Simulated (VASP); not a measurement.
OSZICAR of a VASP run on PtAs$_{2}$ (pyrite):

OSZICAR:
```
       N       E                     dE             d eps       ncg     rms          rms(c)
DAV:   1     0.359197362149E+03    0.35920E+03   -0.30814E+04  1056   0.120E+03
DAV:   2    -0.552546091881E+02   -0.41445E+03   -0.39520E+03  1256   0.244E+02
DAV:   3    -0.785885710329E+02   -0.23334E+02   -0.22883E+02  1280   0.550E+01
DAV:   4    -0.790701626782E+02   -0.48159E+00   -0.47876E+00  1240   0.804E+00
DAV:   5    -0.790852996708E+02   -0.15137E-01   -0.15127E-01  1312   0.127E+00    0.234E+01
DAV:   6    -0.760869989052E+02    0.29983E+01   -0.23450E+01  1216   0.261E+01    0.929E+00
DAV:   7    -0.755090605765E+02    0.57794E+00   -0.35600E+00  1152   0.107E+01    0.531E+00
DAV:   8    -0.753921533691E+02    0.11691E+00   -0.36093E-01  1216   0.218E+00    0.125E+00
DAV:   9    -0.753705422971E+02    0.21611E-01   -0.63030E-02  1216   0.147E+00    0.337E-01
DAV:  10    -0.753708197165E+02   -0.27742E-03   -0.58167E-03  1184   0.303E-01    0.102E-01
DAV:  11    -0.753708257330E+02   -0.60165E-05   -0.73535E-04  1256   0.131E-01    0.247E-02
DAV:  12    -0.753708094739E+02    0.16259E-04   -0.11180E-04  1208   0.571E-02    0.580E-03
DAV:  13    -0.753708099485E+02   -0.47461E-06   -0.94586E-06  1184   0.106E-02    0.257E-03
DAV:  14    -0.753708097365E+02    0.21205E-06   -0.71581E-07  1208   0.427E-03    0.763E-04
DAV:  15    -0.753708098931E+02   -0.15668E-06   -0.57696E-08   696   0.106E-03    0.162E-04
DAV:  16    -0.753708099143E+02   -0.21160E-07   -0.66598E-09   664   0.395E-04
   1 F= -.75370810E+02 E0= -.75370810E+02  d E =0.000000E+00
```

Question: Which electronic solver shows in the log?

Answer: It is blocked Davidson (ALGO = Normal, or the opening steps of other solvers). The INCAR had ALGO = Normal.

Question: Can the final energy be trusted as converged?

Answer: The run converged. It stopped with EDIFF = 1E-7, NELM = 100 (PBEsol GGA, plane waves, VASP's PBE PAW potentials (set 64)).

The compound is PtAs2 in the pyrite structure. It was relaxed first.
